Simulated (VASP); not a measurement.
Output of a VASP run:

OSZICAR:
```
       N       E                     dE             d eps       ncg     rms          rms(c)
DAV:   1     0.120757192271E+03    0.12076E+03   -0.90115E+03   520   0.127E+03
DAV:   2     0.911486139355E-01   -0.12067E+03   -0.11315E+03   580   0.290E+02
DAV:   3    -0.491116780231E+01   -0.50023E+01   -0.49805E+01   630   0.623E+01
DAV:   4    -0.495004586706E+01   -0.38878E-01   -0.38872E-01   580   0.565E+00
DAV:   5    -0.495065080726E+01   -0.60494E-03   -0.60494E-03   625   0.692E-01    0.111E+01
DAV:   6    -0.450898380364E+01    0.44167E+00   -0.93205E-01   770   0.152E+01    0.833E+00
DAV:   7    -0.450115638141E+01    0.78274E-02   -0.19866E-01   535   0.371E+00    0.368E+00
DAV:   8    -0.449913772372E+01    0.20187E-02   -0.23681E-02   570   0.232E+00    0.317E-01
DAV:   9    -0.449876912847E+01    0.36860E-03   -0.35999E-03   610   0.105E+00    0.115E-01
DAV:  10    -0.449877018151E+01   -0.10530E-05   -0.29907E-04   560   0.250E-01    0.659E-02
DAV:  11    -0.449877516521E+01   -0.49837E-05   -0.28476E-05   595   0.451E-02    0.695E-02
DAV:  12    -0.449877532715E+01   -0.16194E-06   -0.53314E-06   545   0.206E-02
   1 F= -.51409283E+01 E0= -.51408159E+01  d E =-.514093E+01
       N       E                     dE             d eps       ncg     rms          rms(c)
DAV:   1    -0.500323407017E+01   -0.50446E+00   -0.97923E+00   530   0.418E+01    0.607E+00
DAV:   2    -0.460414091354E+01    0.39909E+00   -0.90295E-01   545   0.147E+01    0.234E+00
DAV:   3    -0.455510293905E+01    0.49038E-01   -0.12140E-01   550   0.409E+00    0.224E+00
DAV:   4    -0.454881090024E+01    0.62920E-02   -0.95976E-03   530   0.857E-01    0.483E-01
DAV:   5    -0.454812629370E+01    0.68461E-03   -0.20905E-03   635   0.723E-01    0.718E-02
DAV:   6    -0.454815731972E+01   -0.31026E-04   -0.30242E-04   530   0.189E-01    0.562E-02
DAV:   7    -0.454816702428E+01   -0.97046E-05   -0.79052E-06   575   0.231E-02    0.277E-02
DAV:   8    -0.454816742370E+01   -0.39942E-06   -0.59030E-06   535   0.358E-02
   2 F= -.51519778E+01 E0= -.51518654E+01  d E =-.110495E-01
       N       E                     dE             d eps       ncg     rms          rms(c)
DAV:   1    -0.458714398385E+01   -0.38977E-01   -0.10071E+00   530   0.131E+01    0.165E+00
DAV:   2    -0.454368039739E+01    0.43464E-01   -0.10297E-01   555   0.520E+00    0.612E-01
DAV:   3    -0.453905584748E+01    0.46245E-02   -0.14971E-02   540   0.137E+00    0.583E-01
DAV:   4    -0.453875839243E+01    0.29746E-03   -0.98981E-04   540   0.378E-01    0.772E-02
DAV:   5    -0.453870961422E+01    0.48778E-04   -0.32686E-04   640   0.295E-01    0.521E-02
DAV:   6    -0.453871410059E+01   -0.44864E-05   -0.37529E-05   565   0.813E-02    0.179E-02
DAV:   7    -0.453871481289E+01   -0.71230E-06   -0.39906E-07   375   0.622E-03
   3 F= -.51545453E+01 E0= -.51544328E+01  d E =-.136169E-01
       N       E                     dE             d eps       ncg     rms          rms(c)
DAV:   1    -0.453983006206E+01   -0.11160E-02   -0.50529E-03   530   0.930E-01    0.123E-01
DAV:   2    -0.453961207841E+01    0.21798E-03   -0.51374E-04   550   0.363E-01    0.456E-02
DAV:   3    -0.453958710514E+01    0.24973E-04   -0.73911E-05   545   0.981E-02    0.438E-02
DAV:   4    -0.453958319251E+01    0.39126E-05   -0.48979E-06   525   0.247E-02    0.626E-03
DAV:   5    -0.453958231178E+01    0.88073E-06   -0.16426E-06   340   0.213E-02
   4 F= -.51545456E+01 E0= -.51544331E+01  d E =-.136173E-01
```

### OUTCAR
```
------------------------ aborting loop because EDIFF is reached ----------------------------------------
 Edisp (eV)   -0.61496
  FORCE on cell =-STRESS in cart. coord.  units (eV):
  Direction    XX          YY          ZZ          XY          YZ          ZX
  --------------------------------------------------------------------------------------
  Total      -0.01585    -0.01585    -0.01585     0.00000     0.00000     0.00000
  in kB      -0.48805    -0.48805    -0.48805     0.00000     0.00000     0.00000
  external pressure =       -0.49 kB  Pullay stress =        0.00 kB
  volume of cell :       52.02
      direct lattice vectors                 reciprocal lattice vectors
    -0.000000000  2.962803929  2.962803929    -0.168759058  0.168759058  0.168759058
     2.962803929 -0.000000000  2.962803929     0.168759058 -0.168759058  0.168759058
     2.962803929  2.962803929  0.000000000     0.168759058  0.168759058 -0.168759058
  FREE ENERGIE OF THE ION-ELECTRON SYSTEM (eV)
  ---------------------------------------------------
  free  energy   TOTEN  =        -5.1545455801 eV

  energy  without entropy=       -5.1543207077  energy(sigma->0) =       -5.15443314

 reached required accuracy - stopping structural energy minimisation
```
(Selected blocks of OUTCAR.)

POSCAR:
```
HgS
1
    0.0000000000     2.9250000000     2.9250000000
    2.9250000000     0.0000000000     2.9250000000
    2.9250000000     2.9250000000     0.0000000000
Hg S
1 1
Direct
  0.0000000000   0.0000000000   0.0000000000
  0.2500000000   0.2500000000   0.2500000000
```

Q: Write an INCAR and KPOINTS that could have produced this output.

A: This is not unique; one that fits is the input of the run itself, PBE GGA with D3 dispersion (Becke-Johnson damping), plane waves, VASP's PBE PAW potentials (set 64).

### KPOINTS
```
Automatic mesh
0
Gamma
7 7 7
0 0 0
```

### INCAR
```
! general
SYSTEM =HgS
PREC   =Accurate
ENCUT  =520   ! plane-wave cut-off (eV)
LREAL  =.FALSE.
LASPH  =.TRUE.   ! aspherical one-centre terms

! electronic loop
EDIFF  =1E-6
NELM   =100
ALGO   =Normal
LMAXMIX=6   ! l cut-off of mixed one-centre charges

! smearing
ISMEAR =0   ! Gaussian
SIGMA  =0.05

! functional
GGA    =PE   ! PBE
IVDW   =12

! ions
IBRION =2   ! conjugate gradients
NSW    =60
ISIF   =3
EDIFFG =-0.01

! output
LWAVE  =.FALSE.
LCHARG =.FALSE.
```

POTCAR, in this order: Hg S (PBE.64 set). Program: vasp_std.

Energy and stress use the plane-wave basis of the starting cell.

The compound is HgS in the zinc blende structure, metacinnabar; cinnabar is the stable form. This run relaxes it. Symmetry was kept, so distortions that lower it aren't found.
